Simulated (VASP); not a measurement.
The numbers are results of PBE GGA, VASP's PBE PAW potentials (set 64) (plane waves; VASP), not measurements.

VASP input:

### POSCAR
```
Al16CO
1
    5.7074358799     0.0000000000     0.0000000000
    0.0000000000     5.7074358799     0.0000000000
    0.0000000000     0.0000000000    20.0044478393
Al C O
16 1 1
Direct
  0.2500000000   0.2500000000   0.3486920000
  0.7500000000   0.2500000000   0.3486920000
  0.2500000000   0.7500000000   0.3486920000
  0.7500000000   0.7500000000   0.3486920000
  0.0000000000   0.0000000000   0.4495640000
  0.5000000000   0.0000000000   0.4495640000
  0.0000000000   0.5000000000   0.4495640000
  0.5000000000   0.5000000000   0.4495640000
  0.2500000000   0.2500000000   0.5504360000
  0.7500000000   0.2500000000   0.5504360000
  0.2500000000   0.7500000000   0.5504360000
  0.7500000000   0.7500000000   0.5504360000
  0.0000000000   0.0000000000   0.6513080000
  0.5000000000   0.0000000000   0.6513080000
  0.0000000000   0.5000000000   0.6513080000
  0.5000000000   0.5000000000   0.6513080000
  0.2500000000   0.2500000000   0.7101870000
  0.2500000000   0.2500000000   0.7679700000
```

KPOINTS:
```
Automatic mesh
0
Gamma
5 5 1
0 0 0
```

### INCAR
```
! general
SYSTEM = Al16CO
PREC   = Normal
ENCUT  = 400
LREAL  = .FALSE.
LASPH  = .TRUE.   ! aspherical one-centre terms

! electronic loop
EDIFF  = 1E-5   ! SCF stop (eV)
NELM   = 100   ! most electronic steps
NELMIN = 4
ALGO   = Normal

! smearing
ISMEAR = 1
SIGMA  = 0.1

! functional
GGA    = PE   ! PBE

! ions
IBRION = 2   ! conjugate gradients
NSW    = 50
ISIF   = 2   ! forces and stress, cell fixed
EDIFFG = -0.03

! output
LWAVE  = .TRUE.
LCHARG = .FALSE.

! other
LDIPOL = .TRUE.
IDIPOL = 3
DIPOL  = 0.5 0.5 0.5
```

POTCAR, in this order: Al C O (PBE.64 set). Program: vasp_std.

Output of the run:

OUTCAR:
```
 ion  position               nearest neighbor table
   1  0.250  0.250  0.349-   2 2.85   3 2.85   3 2.85   2 2.85   7 2.85   8 2.85   5 2.85   6 2.85
  LATTYP: Found a simple tetragonal cell.
 ALAT       =     5.7074358799
 C/A-ratio  =     3.5049798649
 Subroutine PRICEL returns:
 Original cell was already a primitive cell.
 Subroutine GETGRP returns: Found  8 space group operations
The static configuration has the point symmetry C_1h.
 The point group associated with its full space group is C_4v.
The dynamic configuration has the point symmetry C_1h.
 Subroutine INISYM returns: Found  8 space group operations
 Subroutine IBZKPT returns following result:
 Found      6 irreducible k-points:

 Following reciprocal coordinates:
            Coordinates               Weight
  0.000000  0.000000  0.000000      1.000000
  0.200000  0.000000  0.000000      4.000000
  0.400000  0.000000  0.000000      4.000000
  0.200000  0.200000  0.000000      4.000000
  0.400000  0.200000  0.000000      8.000000
  0.400000  0.400000  0.000000      4.000000
   k-points           NKPTS =      6   k-points in BZ     NKDIM =      6   number of bands    NBANDS=     39
   number of dos      NEDOS =    301   number of ions     NIONS =     18
   total plane-waves  NPLWV =  76832
   dimension x,y,z NGX =    28 NGY =   28 NGZ =   98
   dimension x,y,z NGXF=    56 NGYF=   56 NGZF=  196
   ions per type =              16   1   1
   PREC   = normal    normal or accurate (medium, high low for compatibility)
   ISTART =      0    job   : 0-new  1-cont  2-samecut
   ICHARG =      2    charge: 1-file 2-atom 10-const
   ISPIN  =      1    spin polarized calculation?
   LNONCOLLINEAR =      F non collinear calculations
   LSORBIT =      F    spin-orbit coupling
   INIWAV =      1    electr: 0-lowe 1-rand  2-diag
   ENCUT  =  400.0 eV  29.40 Ry    5.42 a.u.   9.31  9.31 32.62*2*pi/ulx,y,z
   NELM   =    100;   NELMIN=  4; NELMDL= -5     # of ELM steps
   EDIFF  = 0.1E-04   stopping-criterion for ELM
   LREAL  =      F    real-space projection
...
```

**OSZICAR**
```
...
DAV:   3    -0.712662444731E+02   -0.64450E-04   -0.13026E-03   557   0.185E-01    0.551E-02
DAV:   4    -0.712660537682E+02    0.19070E-03   -0.56464E-04   653   0.122E-01    0.314E-02
DAV:   5    -0.712660732538E+02   -0.19486E-04   -0.16561E-04   611   0.569E-02    0.155E-02
DAV:   6    -0.712660761496E+02   -0.28958E-05   -0.26005E-05   450   0.256E-02
  36 F= -.71266076E+02 E0= -.71265979E+02  d E =-.866976E-03
       N       E                     dE             d eps       ncg     rms          rms(c)
DAV:   1    -0.712661347448E+02   -0.61491E-04   -0.30213E-02   468   0.914E-01    0.496E-02
DAV:   2    -0.712662601108E+02   -0.12537E-03   -0.15446E-03   593   0.180E-01    0.281E-02
DAV:   3    -0.712662710943E+02   -0.10983E-04   -0.20421E-04   557   0.747E-02    0.233E-02
DAV:   4    -0.712662430844E+02    0.28010E-04   -0.10893E-04   470   0.542E-02    0.145E-02
DAV:   5    -0.712662485172E+02   -0.54328E-05   -0.49587E-05   526   0.316E-02
  37 F= -.71266249E+02 E0= -.71266142E+02  d E =-.103934E-02
       N       E                     dE             d eps       ncg     rms          rms(c)
DAV:   1    -0.712663598121E+02   -0.11673E-03   -0.47401E-04   468   0.106E-01    0.958E-03
DAV:   2    -0.712663610883E+02   -0.12762E-05   -0.30334E-05   447   0.309E-02    0.669E-03
DAV:   3    -0.712663620103E+02   -0.92198E-06   -0.18055E-05   396   0.224E-02    0.480E-03
DAV:   4    -0.712663603553E+02    0.16550E-05   -0.70483E-06   321   0.138E-02
  38 F= -.71266360E+02 E0= -.71266262E+02  d E =-.111838E-03
       N       E                     dE             d eps       ncg     rms          rms(c)
DAV:   1    -0.712666114560E+02   -0.24945E-03   -0.41846E-03   468   0.316E-01    0.239E-02
DAV:   2    -0.712666490659E+02   -0.37610E-04   -0.37149E-04   579   0.928E-02    0.254E-02
DAV:   3    -0.712666311071E+02    0.17959E-04   -0.13860E-04   517   0.588E-02    0.154E-02
DAV:   4    -0.712666251860E+02    0.59212E-05   -0.29913E-05   446   0.277E-02
  39 F= -.71266625E+02 E0= -.71266544E+02  d E =-.376669E-03
       N       E                     dE             d eps       ncg     rms          rms(c)
DAV:   1    -0.712667929020E+02   -0.16179E-03   -0.16659E-02   468   0.630E-01    0.483E-02
DAV:   2    -0.712669394689E+02   -0.14657E-03   -0.14695E-03   579   0.186E-01    0.506E-02
DAV:   3    -0.712668700534E+02    0.69416E-04   -0.56156E-04   542   0.119E-01    0.305E-02
DAV:   4    -0.712668447670E+02    0.25286E-04   -0.12616E-04   540   0.560E-02    0.191E-02
DAV:   5    -0.712668418414E+02    0.29256E-05   -0.50160E-05   522   0.310E-02
  40 F= -.71266842E+02 E0= -.71266792E+02  d E =-.593324E-03
       N       E                     dE             d eps       ncg     rms          rms(c)
DAV:   1    -0.712668650754E+02   -0.20308E-04   -0.43578E-05   503   0.329E-02    0.389E-03
DAV:   2    -0.712668661685E+02   -0.10931E-05   -0.59868E-06   356   0.128E-02    0.323E-03
DAV:   3    -0.712668660178E+02    0.15066E-06   -0.66432E-06   341   0.136E-02    0.261E-03
DAV:   4    -0.712668663252E+02   -0.30732E-06   -0.77770E-07   241   0.457E-03
  41 F= -.71266866E+02 E0= -.71266811E+02  d E =-.244838E-04
       N       E                     dE             d eps       ncg     rms          rms(c)
DAV:   1    -0.712669373099E+02   -0.71292E-04   -0.35509E-04   468   0.943E-02    0.523E-03
DAV:   2    -0.712669391313E+02   -0.18213E-05   -0.15229E-05   341   0.207E-02    0.426E-03
DAV:   3    -0.712669393558E+02   -0.22457E-06   -0.65287E-06   304   0.143E-02    0.294E-03
DAV:   4    -0.712669390260E+02    0.32982E-06   -0.13781E-06   234   0.697E-03
  42 F= -.71266939E+02 E0= -.71266877E+02  d E =-.971846E-04
       N       E                     dE             d eps       ncg     rms          rms(c)
DAV:   1    -0.712670666742E+02   -0.12732E-03   -0.14146E-03   468   0.188E-01    0.114E-02
DAV:   2    -0.712670720097E+02   -0.53355E-05   -0.67157E-05   616   0.390E-02    0.940E-03
DAV:   3    -0.712670721467E+02   -0.13702E-06   -0.15600E-05   396   0.219E-02    0.625E-03
DAV:   4    -0.712670704586E+02    0.16881E-05   -0.63699E-06   328   0.137E-02
  43 F= -.71267070E+02 E0= -.71266995E+02  d E =-.228617E-03
       N       E                     dE             d eps       ncg     rms          rms(c)
DAV:   1    -0.712672736462E+02   -0.20150E-03   -0.56033E-03   468   0.375E-01    0.230E-02
DAV:   2    -0.712672927695E+02   -0.19123E-04   -0.27368E-04   736   0.766E-02    0.185E-02
DAV:   3    -0.712672919184E+02    0.85112E-06   -0.45092E-05   435   0.381E-02    0.119E-02
DAV:   4    -0.712672874761E+02    0.44423E-05   -0.27002E-05   397   0.265E-02
  44 F= -.71267287E+02 E0= -.71267183E+02  d E =-.445635E-03
       N       E                     dE             d eps       ncg     rms          rms(c)
DAV:   1    -0.712674863903E+02   -0.19447E-03   -0.22370E-02   468   0.749E-01    0.461E-02
DAV:   2    -0.712675621321E+02   -0.75742E-04   -0.10919E-03   744   0.153E-01    0.370E-02
DAV:   3    -0.712675590077E+02    0.31244E-05   -0.19593E-04   604   0.769E-02    0.230E-02
DAV:   4    -0.712675410158E+02    0.17992E-04   -0.10942E-04   485   0.519E-02    0.168E-02
DAV:   5    -0.712675401740E+02    0.84183E-06   -0.37629E-05   499   0.312E-02
  45 F= -.71267540E+02 E0= -.71267371E+02  d E =-.698333E-03
       N       E                     dE             d eps       ncg     rms          rms(c)
DAV:   1    -0.712670830330E+02    0.45798E-03   -0.90677E-02   468   0.151E+00    0.894E-02
DAV:   2    -0.712674175170E+02   -0.33448E-03   -0.46958E-03   728   0.312E-01    0.758E-02
DAV:   3    -0.712673844114E+02    0.33106E-04   -0.65470E-04   675   0.143E-01    0.440E-02
DAV:   4    -0.712673403992E+02    0.44012E-04   -0.40379E-04   557   0.100E-01    0.341E-02
DAV:   5    -0.712673301072E+02    0.10292E-04   -0.16199E-04   682   0.652E-02    0.151E-02
DAV:   6    -0.712673288396E+02    0.12676E-05   -0.31631E-05   439   0.283E-02
  46 F= -.71267329E+02 E0= -.71267021E+02  d E =-.486998E-03
       N       E                     dE             d eps       ncg     rms          rms(c)
DAV:   1    -0.712674611045E+02   -0.13100E-03   -0.45513E-02   468   0.107E+00    0.625E-02
DAV:   2    -0.712676219392E+02   -0.16083E-03   -0.22095E-03   728   0.216E-01    0.519E-02
DAV:   3    -0.712676152237E+02    0.67155E-05   -0.38097E-04   668   0.107E-01    0.314E-02
DAV:   4    -0.712675816776E+02    0.33546E-04   -0.19962E-04   509   0.706E-02    0.228E-02
DAV:   5    -0.712675811418E+02    0.53584E-06   -0.71078E-05   596   0.426E-02
  47 F= -.71267581E+02 E0= -.71267375E+02  d E =-.739300E-03
       N       E                     dE             d eps       ncg     rms          rms(c)
DAV:   1    -0.712676314337E+02   -0.49756E-04   -0.13255E-03   482   0.193E-01    0.882E-03
DAV:   2    -0.712676387127E+02   -0.72790E-05   -0.68803E-05   494   0.372E-02    0.663E-03
DAV:   3    -0.712676385900E+02    0.12266E-06   -0.83978E-06   350   0.169E-02    0.460E-03
DAV:   4    -0.712676378154E+02    0.77465E-06   -0.40850E-06   305   0.117E-02
  48 F= -.71267638E+02 E0= -.71267428E+02  d E =-.566736E-04
       N       E                     dE             d eps       ncg     rms          rms(c)
DAV:   1    -0.712676722052E+02   -0.33615E-04   -0.75671E-03   468   0.456E-01    0.242E-02
DAV:   2    -0.712677063433E+02   -0.34138E-04   -0.36537E-04   578   0.831E-02    0.138E-02
DAV:   3    -0.712677125790E+02   -0.62356E-05   -0.55074E-05   398   0.393E-02    0.124E-02
DAV:   4    -0.712677017554E+02    0.10824E-04   -0.40058E-05   390   0.331E-02    0.736E-03
DAV:   5    -0.712677011132E+02    0.64223E-06   -0.76843E-06   241   0.142E-02
  49 F= -.71267701E+02 E0= -.71267483E+02  d E =-.119971E-03
```

OUTCAR:
```
------------------------ aborting loop because EDIFF is reached ----------------------------------------
  FORCE on cell =-STRESS in cart. coord.  units (eV):
  Direction    XX          YY          ZZ          XY          YZ          ZX
  --------------------------------------------------------------------------------------
  Total      -11.1529490    -11.1529490     -0.9397632      0.0000000      0.0000000      0.0000000
  in kB      -27.4215278    -27.4215278     -2.3105766      0.0000000      0.0000000      0.0000000
  external PRESSURE =     -19.0512108 kB  Pullay stress =       0.0000000 kB
  volume of cell :      651.64
      direct lattice vectors                 reciprocal lattice vectors
     5.707435880  0.000000000  0.000000000     0.175210028  0.000000000  0.000000000
     0.000000000  5.707435880  0.000000000     0.000000000  0.175210028  0.000000000
     0.000000000  0.000000000 20.004447839     0.000000000  0.000000000  0.049988883
 POSITION                                       TOTAL-FORCE (eV/Angst)
 -----------------------------------------------------------------------------------
      1.42686      1.42686      6.81282         0.000000      0.000000      0.002511
      4.28058      1.42686      6.80402         0.000000      0.000000      0.005327
      1.42686      4.28058      6.80402         0.000000      0.000000      0.005327
      4.28058      4.28058      6.86911         0.000000      0.000000     -0.018878
      0.00820      0.00820      8.91478         0.007541      0.007541      0.008658
      2.84551      0.00820      8.91478        -0.007541      0.007541      0.008658
      0.00820      2.84551      8.91478         0.007541     -0.007541      0.008658
      2.84551      2.84551      8.91478        -0.007541     -0.007541      0.008658
      1.42686      1.42686     11.01701         0.000000      0.000000     -0.024596
      4.28058      1.42686     11.03655         0.000000      0.000000      0.015958
      1.42686      4.28058     11.03655         0.000000      0.000000      0.015958
      4.28058      4.28058     10.98824         0.000000      0.000000      0.013739
      5.69565      5.69565     13.14035        -0.005323     -0.005323     -0.002102
      2.86550      5.69565     13.14035         0.005323     -0.005323     -0.002102
      5.69565      2.86550     13.14035        -0.005323      0.005323     -0.002102
      2.86550      2.86550     13.14035         0.005323      0.005323     -0.002102
      1.42686      1.42686     14.40433         0.000000      0.000000     -0.022494
      1.42686      1.42686     15.61211         0.000000      0.000000     -0.019077
 -----------------------------------------------------------------------------------
    total drift:                                0.000000      0.000000     -0.003915
  FREE ENERGIE OF THE ION-ELECTRON SYSTEM (eV)
  ---------------------------------------------------
  free  energy   TOTEN  =       -71.2677011132 eV

  energy  without entropy=      -71.2670472423  energy(sigma->0) =      -71.26748316

 reached required accuracy - stopping structural energy minimisation
```
(Selected blocks of OUTCAR.)

File CONTCAR:
```
Al16CO
   1.00000000000000
     5.7074358799000002    0.0000000000000000    0.0000000000000000
     0.0000000000000000    5.7074358799000002    0.0000000000000000
     0.0000000000000000    0.0000000000000000   20.0044478392999991
  Al              C               O
    16     1     1
Direct
     0.2500000000000000    0.2500000000000000    0.3405654635547944
     0.7500000000000000    0.2500000000000000    0.3401254049706987
     0.2500000000000000    0.7500000000000000    0.3401254049706987
     0.7500000000000000    0.7500000000000000    0.3433790997241817
     0.0014374237833986    0.0014374237833986    0.4456400060177518
     0.4985625762166014    0.0014374237833986    0.4456400060177518
     0.0014374237833986    0.4985625762166014    0.4456400060177518
     0.4985625762166014    0.4985625762166014    0.4456400060177518
     0.2500000000000000    0.2500000000000000    0.5507277940709260
     0.7500000000000000    0.2500000000000000    0.5517046623068099
     0.2500000000000000    0.7500000000000000    0.5517046623068099
     0.7500000000000000    0.7500000000000000    0.5492899963080817
     0.9979352620063039    0.9979352620063039    0.6568715697624248
     0.5020647379936961    0.9979352620063039    0.6568715697624248
     0.9979352620063039    0.5020647379936961    0.6568715697624248
     0.5020647379936961    0.5020647379936961    0.6568715697624248
     0.2500000000000000    0.2500000000000000    0.7200563818743312
     0.2500000000000000    0.2500000000000000    0.7804318267919578
```

At this cut-off the stress carries a Pulay error, which pulls relaxed volumes low.

The cell is a thin slab with vacuum, built from Al (fcc): (100) face, CO adsorbed.
